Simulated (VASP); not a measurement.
A convergence study with VASP on TiSe$_{2}$ (1T layered): one setting is varied, all else stays as given below, so the limit is that of these other settings.

```yaml
crystal:
  lattice:
    - [1.77000, -3.06573, 0.00000]
    - [1.77000, 3.06573, 0.00000]
    - [0.00000, 0.00000, 6.01000]
  atoms:
    - { symbol: Ti, position: [0.00000, 0.00000, 0.00000] }
    - { symbol: Se, position: [0.33333, 0.66667, 0.25500] }
    - { symbol: Se, position: [0.66667, 0.33333, 0.74500] }
```

The numbers are results of PBE GGA, VASP's PBE PAW potentials (set 64) (plane waves; VASP), not measurements. The tightest run used: 550 eV cut-off, 19×19×10 Γ-centred mesh, tetrahedra with Blöchl corrections, potentials Ti_sv Se.

| setting | E (eV/atom) | pressure (GPa) | irreducible k-points |
|---|---|---|---|
| 3×3×2 mesh | -5.9543 | 2.54 | 6 |
| 4×4×2 mesh | -6.0152 | 2.03 | 8 |
| 5×5×3 mesh | -6.0433 | 1.74 | 12 |
| 6×6×3 mesh | -6.0533 | 1.63 | 17 |

These are the cheaper rows. Estimate the results at 19×19×10 mesh, and how far the last row shown lies from them.

```json
[
 {"quantity": "E (eV/atom)", "tightest run": "-6.0582", "last row shown is off by": "0.0049"},
 {"quantity": "pressure (GPa)", "tightest run": "1.44", "last row shown is off by": "0.20"}
]
```

The compound is TiSe2 in the 1T layered structure. The cell was not relaxed at this level.
